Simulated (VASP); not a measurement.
ZrSeS: single point with PBE+D3(BJ)

ZrSeS, a slab with vacuum:

```
Zr S Se
1.0
     3.60337    0.00000    0.00000
    -1.80168    3.12061    0.00000
     0.00000    0.00000   32.00000
Zr S Se
1 1 1
Cartesian
  0.0000 0.0000 16.0829
  0.0000 2.0804 17.5898
  0.0000 2.0804 14.3273
```

The cell was built by a generator and needn't be a form met in nature.

```json
{
 "Program": "VASP 6.6.1",
 "Task": "single point",
 "Functional": "PBE",
 "Dispersion": "D3(BJ)",
 "Potentials or basis": "VASP PAW PBE potentials, release 64 (Zr_sv, S, Se)",
 "Cutoff": "520 eV",
 "k mesh": "9 × 9 × 1",
 "Occupations": "gaussian, width 0.02 eV",
 "Spin": "no spin polarisation"
}
```

```
Largest force              : 0.013 eV/Å
Band gap on the k mesh     : 0.92 eV, indirect (least direct gap 1.21 eV)
Dispersion energy per atom : -0.267 eV
```

Forces on the atoms (eV/Å):
```
Zr   0.000  0.000  0.005
S    0.000  0.000  0.008
Se   0.000  0.000 -0.013
```

Levels at points of the mesh, in eV from the valence-band top:
| k point | band 9 | band 10 | band 11 | band 12 | band 13 | band 14 | band 15 | band 16 |
| --- | --- | --- | --- | --- | --- | --- | --- | --- |
| (0.00, 0.00, 0.00) | -1.66 | -0.44 | -0.12 | -0.12 | 2.26 | 3.73 | 3.73 | 3.89 |

Run time: 81 s on 1 thread of Intel(R) Xeon(R) 6975P-C (Granite Rapids) (shared host), peak memory 0.51 GiB.

A hybrid or GW would open this gap; PBE tends to underestimate it.
